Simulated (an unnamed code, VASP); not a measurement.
## In2GaSbAs2 in two plane-wave programs

One calculation is typed for both programs; each brings its own data sets. How far apart do they land? The cell is generated by rule, not measured, and may not be a known phase. The cell is taken from a series of runs on this material, whose earlier steps may have relaxed, scaled, displaced or heated it; both programs get it as it stands.

Program: the unnamed code. Level of theory: plane waves, with VASP 6.6.1 beside it; PBEsol. Results are calculated unless marked as measured.

The structure was built from a prototype and need not be the compound's stable phase.

**1. Set-up**

Symmetry: Imm2, No. 44, orthorhombic system. The conventional cell has a = 4.293 Å, b = 4.316 Å, c = 18.335 Å, α = 90.00°, β = 90.00°, γ = 90.00°. Nearest to As lie 4 In at 2.64 Å. As has 2 Ga at 2.52 Å and 2 In at 2.64 Å nearest. Ga has 2 As at 2.52 Å and 2 Sb at 2.63 Å nearest. In has 2 As at 2.64 Å and 2 Sb at 2.77 Å nearest. In has 4 As at 2.64 Å nearest. Sb has 2 Ga at 2.63 Å and 2 In at 2.77 Å nearest. Farther neighbours are not listed.

**2. The unnamed code: relaxation of cell and atoms, PBEsol**

The unnamed code runs on its default PAW (the set named soft_2) files.

The relaxed volume is the usual yardstick between codes: in a stiff, nearly cubic crystal its relative difference is about their pressure difference at one cell divided by the bulk modulus.

File input.yaml:

```yaml
crystal:
  lattice:
    - [3.0518528171, 3.0518528171, 0.0]
    - [-3.0353135112, 3.0353135112, 0.0]
    - [3.0435831642, 0.0082696529, 9.1672586856]
  atoms:
    - { symbol: As, position: [0.7463719644, 0.7536280356, 0.5072560713] }
    - { symbol: As, position: [0.079620586, 0.420379414, 0.840758828] }
    - { symbol: Ga, position: [0.0072839814, -0.0072839814, -0.0145679629] }
    - { symbol: In, position: [0.3289710508, 0.6710289492, 0.3420578983] }
    - { symbol: In, position: [0.6628788315, 0.3371211685, 0.674242337] }
    - { symbol: Sb, position: [0.4248735859, 0.0751264141, 0.1502528283] }
kpoints:
  mp_grid: { grid: [8, 8, 8] }
hamiltonian:
  xc: pbesol
scf:
  occupations: { method: gaussian, width: 0.01 }
output:
  forces: true
  stress: true
  eigenvalues: true
  write_density: true
  write_potential: true
  elf: true
  volumetric_format: npy
relax:
  adjacent_minimum: "off"
  f_tol: 0.001
  max_steps: 60
  cell: { stress_tol: 0.01 }
```

The run is started by

```
dft run input.yaml --threads 8 --pin off --max-ram 14336MiB --backend cpu --events-out ev --progress --plain --runs-dir out
```

Numbers of over 12 decimals in the logs are rounded to 6 here.

The log of the run:

```text
Engine: dft, aarch64-unknown-linux-gnu
Pseudopotentials: kind: paw
Pseudopotential: As, paw, valence charge 15, recommended cutoff 420 eV (normal), As.paw
Pseudopotential: Ga, paw, valence charge 13, recommended cutoff 420 eV (normal), Ga.paw
Pseudopotential: In, paw, valence charge 13, recommended cutoff 420 eV (normal), In.paw
Pseudopotential: Sb, paw, valence charge 15, recommended cutoff 420 eV (normal), Sb.paw
Functional definition: PBEsol
  exchange = pbesol_x
  correlation = pbesol_c
Crystal: 6 atoms, lattice volume = 169.839 Å³
Basis set: ecut = 420 eV, 3299 PW (Γ), exchange–correlation on 60×60×144 points (8 copies of the dense FFT grid, shifted against one another)
Bands: 51, of which v1, the nominal top of the filled ones, is band 42 counted from 1 (41 counted from 0)
Symmetry: 4 space group operations
Space group: Imm2 (ITA 44), of the structure as read, at distance tolerance 5.5e-5 Å
k-points: 95 of 512 (time reversal used)
Non-local potential: As, projectors of the file, l = 0: 2, l = 1: 2, l = 2: 3, l = 3: 1
Non-local potential: Ga, projectors of the file, l = 0: 2, l = 1: 2, l = 2: 3, l = 3: 1
Non-local potential: In, projectors of the file, l = 0: 2, l = 1: 2, l = 2: 2, l = 3: 2
Non-local potential: Sb, projectors of the file, l = 0: 2, l = 1: 2, l = 2: 2, l = 3: 2
PAW form: soft (Blöchl's): semilocal exchange-correlation on the pseudo side does not see the compensation charge
PAW frozen core: As, regenerated for the run's functional, and the local potential with it (the file was generated under x = pbe(κ = 0.804, μ = 0.219515), c = pbe(β = 0.066725))
PAW frozen core: Ga, regenerated for the run's functional, and the local potential with it (the file was generated under x = pbe(κ = 0.804, μ = 0.219515), c = pbe(β = 0.066725))
PAW frozen core: In, regenerated for the run's functional, and the local potential with it (the file was generated under x = pbe(κ = 0.804, μ = 0.219515), c = pbe(β = 0.066725))
PAW frozen core: Sb, regenerated for the run's functional, and the local potential with it (the file was generated under x = pbe(κ = 0.804, μ = 0.219515), c = pbe(β = 0.066725))
PAW one-centre angular grid: As, 590 points (default); XC on 64 Gauss nodes
PAW one-centre angular grid: Ga, 590 points (default); XC on 64 Gauss nodes
PAW one-centre angular grid: In, 590 points (default); XC on 64 Gauss nodes
PAW one-centre angular grid: Sb, 590 points (default); XC on 64 Gauss nodes
Initial density: superposition of atomic densities (neutral atoms: chi_scale 0, normalization atom), corrected by the library's trained network
Initial wavefunctions: pseudopotential atomic-orbital guess
Functional: x = pbesol(κ = 0.804, μ = 0.123457), c = pbesol(β = 0.046)
SCF iter   1: F=—  HF=-30829.102758 eV  |F-HF|=—  |Δ(HF+E_count)|=         —  Δρ=3.94e-3  dr2=4.30e-2  ethr=1.77e-3  ⟨swp⟩=6.5  Hψ=18780  notcnv=0
preconditioner: auto → Resta (q_TF=auto, 2.426 Å⁻¹)  ε∞=3.3  [insulator: Δε(μ)=0.062 eV  Ē_g=13.794 eV  σ=0.010 eV  W_gap=1.00  n_scr=42 (ndim 8)  ℏωp=20.9 eV  f_vac=0.100  D(μ)=0.00/eV (n_scr^D=0)  ε∞_Penn≈3.3]
SCF iter   2: F=—  HF=-30829.086818 eV  |F-HF|=—  |Δ(HF+E_count)|=   1.59e-2  Δρ=1.83e-3  dr2=8.66e-3  ethr=5.12e-5  ⟨swp⟩=3.1  Hψ=9180  notcnv=0  defer=261
SCF iter   3: F=—  HF=-30829.085139 eV  |F-HF|=—  |Δ(HF+E_count)|=   1.68e-3  Δρ=4.99e-4  dr2=7.92e-4  ethr=1.03e-5  ⟨swp⟩=3.3  Hψ=9055  notcnv=0  defer=261
SCF iter   4: F=—  HF=-30829.085179 eV  |F-HF|=—  |Δ(HF+E_count)|=   4.06e-5  Δρ=2.38e-4  dr2=1.65e-4  ethr=9.43e-7  ⟨swp⟩=2.0  Hψ=9168  notcnv=0  defer=261
SCF iter   5: F=—  HF=-30829.085287 eV  |F-HF|=—  |Δ(HF+E_count)|=   1.08e-4  Δρ=1.08e-4  dr2=2.43e-5  ethr=1.96e-7  ⟨swp⟩=2.0  Hψ=7157  notcnv=0  defer=261
SCF iter   6: F=—  HF=-30829.085287 eV  |F-HF|=—  |Δ(HF+E_count)|=   7.74e-8  Δρ=3.80e-5  dr2=2.47e-6  ethr=2.90e-8  ⟨swp⟩=2.0  Hψ=7149  notcnv=0  defer=261
SCF iter   7: F=—  HF=-30829.085290 eV  |F-HF|=—  |Δ(HF+E_count)|=   2.95e-6  Δρ=1.66e-5  dr2=5.52e-7  ethr=2.94e-9  ⟨swp⟩=2.0  Hψ=7624  notcnv=0  defer=261
SCF iter   8: F=-30829.085291 eV  HF=-30829.085291 eV  |F-HF|=6.01e-8  |Δ(HF+E_count)|=   1.50e-7  Δρ=5.04e-6  dr2=3.86e-8  ethr=1.19e-10  ⟨swp⟩=12.4  Hψ=37186  notcnv=0
SCF 1 converged in 8 iterations: F = -30829.085291 eV  dr2 = 3.86e-8
  greatest PAW one-centre occupation: 0.999 electrons in one spin orbital (limit 2), on the As atom at site 1 (counted from 0), in its partial waves of l = 2
relax step   1: F+E_penalty+E_count = -30829.08529056 eV  Δ(F+E_penalty+E_count) = +0.000e0 eV  max|allowed force component| = 6.176e-4 eV/Å  Δτ_max = 0.0000 Å  P = -0.000 GPa  Ω = 169.839 Å³  (8 SCF iters, dr2 threshold 1.00e-7 eV, accepted)
Initial density: handed on by an earlier stage of this run
Initial wavefunctions: pseudopotential atomic-orbital guess (no wavefunctions were taken with the density)
iter 1 solved again at ethr=2.81e-7 eV; its pass at ethr=3.10e-3 eV (dr2=2.36e-4 eV) is discarded
SCF iter   1: F=—  HF=-30829.085288 eV  |F-HF|=—  |Δ(HF+E_count)|=         —  Δρ=4.87e-6  dr2=3.92e-8  ethr=2.81e-7  ⟨swp⟩=3.2  Hψ=32182  notcnv=0
eigensolver tolerance schedule: the retry pair's looser diagonalisation over-reported the residual by 6028.98 of it (diagonalisation noise at 1.21 of the residual, at the tolerance the schedule requests for it); recorded, not acted on — ethr = c·dr2/N_el stays at c = 1.0e-1
preconditioner: auto → Resta (q_TF=auto, 2.426 Å⁻¹)  ε∞=3.3  [insulator: Δε(μ)=0.059 eV  Ē_g=13.818 eV  σ=0.010 eV  W_gap=1.00  n_scr=42 (ndim 8)  ℏωp=20.9 eV  f_vac=0.086  D(μ)=0.00/eV (n_scr^D=0)  ε∞_Penn≈3.3]
SCF iter   2: F=—  HF=-30829.085291 eV  |F-HF|=—  |Δ(HF+E_count)|=   2.10e-6  Δρ=2.91e-6  dr2=1.38e-8  ethr=4.66e-11  ⟨swp⟩=3.0  Hψ=10079  notcnv=0
SCF iter   3: F=—  HF=-30829.085291 eV  |F-HF|=—  |Δ(HF+E_count)|=   3.41e-8  Δρ=9.96e-7  dr2=2.13e-9  ethr=1.65e-11  ⟨swp⟩=2.0  Hψ=7104  notcnv=0
SCF iter   4: F=—  HF=-30829.085291 eV  |F-HF|=—  |Δ(HF+E_count)|=   5.01e-9  Δρ=4.09e-7  dr2=3.66e-10  ethr=2.53e-12  ⟨swp⟩=2.0  Hψ=7410  notcnv=0
SCF iter   5: F=—  HF=-30829.085291 eV  |F-HF|=—  |Δ(HF+E_count)|=  1.96e-10  Δρ=1.69e-7  dr2=5.39e-11  ethr=1.00e-12  ⟨swp⟩=2.0  Hψ=7364  notcnv=0
SCF iter   6: F=—  HF=-30829.085291 eV  |F-HF|=—  |Δ(HF+E_count)|=  1.46e-11  Δρ=5.42e-8  dr2=8.77e-12  ethr=1.00e-12  ⟨swp⟩=2.0  Hψ=5319  notcnv=0
SCF iter   7: F=-30829.085291 eV  HF=-30829.085291 eV  |F-HF|=3.64e-12  |Δ(HF+E_count)|=    0.00e0  Δρ=2.01e-8  dr2=1.17e-12  ethr=1.00e-12  ⟨swp⟩=5.2  Hψ=18804  notcnv=0
SCF 2 converged in 7 iterations: F = -30829.085291 eV  dr2 = 1.17e-12
relax step   2: F+E_penalty+E_count = -30829.08529058 eV  Δ(F+E_penalty+E_count) = -1.947e-8 eV  max|allowed force component| = 6.232e-4 eV/Å  Δτ_max = 0.0000 Å  P = -0.000 GPa  Ω = 169.839 Å³  stress off target by 6.66e-4 GPa  SCF on the basis re-selected at this cell (its energy is not comparable with the rows above)  (7 SCF iters)
basis re-selected at this cell: Δ(F+E_penalty+E_count) = -1.947e-8 eV, ΔP = +0.000 GPa vs the last step (what re-selecting the basis moved, of the pressure what is left beyond the Pulay correction that the steps carried, after the strain that the cell walked since its last selection, with what the two solves' SCF thresholds leave and, on support functions, any second-order correction that the steps lacked; it is no m [...]
SCF converged after 7 iterations
Free energy (F): -30829.085291 eV
Harris-Foulkes:  -30829.085291 eV  (|F-HF|=3.64e-12)
Internal energy: -30829.085291 eV  (E = F + TS)
E sigma→0 (E₀):  -30829.085291 eV
Fermi energy:    7.657253 eV
--- Per-component energies (eV) ---
  E_band       = -908.402098
  E_kinetic    = 1016.874348
  E_local      = -10568.448631  (includes V_loc(G=0)·N_el)
  E_nonlocal   = 190.961066
  E_hartree    = 5008.320665
  E_xc         = -789.393466
  E_vxc        = -511.888259  (∫ρ·V_xc dr)
  E_paw        = -18205.310974  (= ΣΔE_a)
  E_vpaw       = -1052.541931  (= ΣTr[D̂ρ^β])
  E_aug_tail   = -0.000046  (compensation charges beyond the density's cutoff)
  E_ewald      = -7485.687748
  E_core_change = 3.599497  (= ΣΔE_core)
  E_smearing   = -0.000000  (= −TS)
  E_closure    = -0.000000  (closes the sum)
  Σ components = -30829.085291   (vs F -30829.085291, Δ=0.00e0)
--- Forces (eV/Å), atoms counted from 1 ---
  atom   1  As     0.00000000    -0.00000000     0.00053936
  atom   2  As    -0.00000000     0.00000000    -0.00005611
  atom   3  Ga    -0.00000000     0.00000000    -0.00062321
  atom   4  In     0.00000000    -0.00000000     0.00047876
  atom   5  In     0.00000000    -0.00000000     0.00003292
  atom   6  Sb    -0.00000000     0.00000000    -0.00037176
  max |Σ_I F_I| component: 4.82e-8 eV/Å
--- Stress (GPa, compression-positive) ---
       -0.000154      -0.000511      -0.000000
       -0.000511      -0.000154       0.000000
       -0.000000       0.000000       0.000020
  P = ⅓ Tr σ = -0.0001 GPa (-0.001 kbar)
--- Band table (eV; the first three rows and the last of 95) ---
  k-point 0: bands = [... 38 lower, 5.7996, 7.0967, 7.4611, 7.5145, 7.6857, 8.9337, 9.0209, 9.6196, ... 5 higher]
  k-point 1: bands = [... 38 lower, 5.8671, 6.6421, 7.4398, 7.6174, 7.8818, 8.9189, 9.0673, 9.5944, ... 5 higher]
  k-point 2: bands = [... 38 lower, 6.0277, 6.0397, 7.2437, 7.4449, 8.3381, 8.9429, 9.1221, 9.6379, ... 5 higher]
  k-point 94: bands = [... 38 lower, 4.8531, 4.8757, 5.0206, 5.0621, 9.2112, 9.3969, 9.4030, 9.6252, ... 5 higher]
--- Relaxed structure (1 steps of the walk, 1 accepted, 1 SCFs on fresh bases) ---
  F+E_penalty+E_count = -30829.08529058 eV   max|allowed force component| = 6.232e-4 eV/Å   (the final SCF, on the basis selected at the relaxed cell)
  cell:  # Å, volume = 169.8387 Å³
    - [3.0518528171, 3.0518528171, 0.0]
    - [-3.0353135112, 3.0353135112, 1.6555190195277708e-11]
    - [3.043583164175, 0.00826965, 9.167259]
  atoms:
    - { symbol: As, position: [0.746372, 0.75362803565, 0.507256] }
    - { symbol: As, position: [0.079621, 0.420379, 0.840759] }
    - { symbol: Ga, position: [0.00728398, -0.00728398, -0.014568] }
    - { symbol: In, position: [0.32897105085, 0.671029, 0.342058] }
    - { symbol: In, position: [0.662879, 0.337121, 0.674242] }
    - { symbol: Sb, position: [0.424874, 0.07512641415, 0.1502528283] }
```

The job ended after 24 s (8 threads of Arm Neoverse V2, shared host; peak memory 1.1 GiB).

(Part 1 of 2 ends here.)

[Lines on the potential files, build, host, timing and source positions are cut from VASP's logs without a mark.]

[Logs are printed without paths, hosts, clocks, repeated set-up lines and the standing remarks that a program may print on its own settings, such as how far it seeks lower states.]

[Hosts, paths, dates, database ids (printed as entryN), source tags and the programs' standing remarks are cut or masked in the printed files.]

[VASP runs that did not converge can be left out without a line of their own.]
